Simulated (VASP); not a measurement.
OSZICAR of a VASP run on ScBRh3 (space group Pm-3m):

OSZICAR:
```
       N       E                     dE             d eps       ncg     rms          rms(c)
DAV:   1     0.695547540231E+03    0.69555E+03   -0.28874E+04  2586   0.158E+03
DAV:   2     0.118717432471E+02   -0.68368E+03   -0.67419E+03  2450   0.570E+02
DAV:   3    -0.436249055931E+02   -0.55497E+02   -0.52821E+02  3697   0.138E+02
DAV:   4    -0.463678013682E+02   -0.27429E+01   -0.26927E+01  3716   0.358E+01
DAV:   5    -0.463938161315E+02   -0.26015E-01   -0.25914E-01  3299   0.301E+00    0.242E+01
DAV:   6    -0.420906286855E+02    0.43032E+01   -0.17506E+01  3232   0.292E+01    0.485E+00
DAV:   7    -0.419518468878E+02    0.13878E+00   -0.26642E+00  3779   0.117E+01    0.393E+00
DAV:   8    -0.418514579276E+02    0.10039E+00   -0.43022E-01  3731   0.460E+00    0.207E+00
DAV:   9    -0.418310053356E+02    0.20453E-01   -0.87546E-02  3347   0.170E+00    0.372E-01
DAV:  10    -0.418291757704E+02    0.18296E-02   -0.21132E-02  3295   0.919E-01    0.276E-01
DAV:  11    -0.418286961480E+02    0.47962E-03   -0.15065E-03  3454   0.268E-01    0.238E-02
DAV:  12    -0.418286997616E+02   -0.36135E-05   -0.10117E-04  3107   0.525E-02    0.121E-02
DAV:  13    -0.418286991663E+02    0.59523E-06   -0.74517E-06  3236   0.205E-02
   1 F= -.41828699E+02 E0= -.41819164E+02  d E =-.190704E-01
```

Q: Which electronic solver shows in the log?

A: It is blocked Davidson (ALGO = Normal, or the opening steps of other solvers). The INCAR had ALGO = Normal.

Q: Can the final energy be trusted as converged?

A: The calculation finished and met its thresholds. It stopped with EDIFF = 1E-6, NELM = 100 (PBEsol GGA, plane waves, VASP's PBE PAW potentials (set 64)).

The structure comes from a computed database's ScBRh3 entry; how it stands against other phases isn't given here. The cell was not relaxed at this level. The electron count is odd and the run is not spin-polarised, which forces a metal.
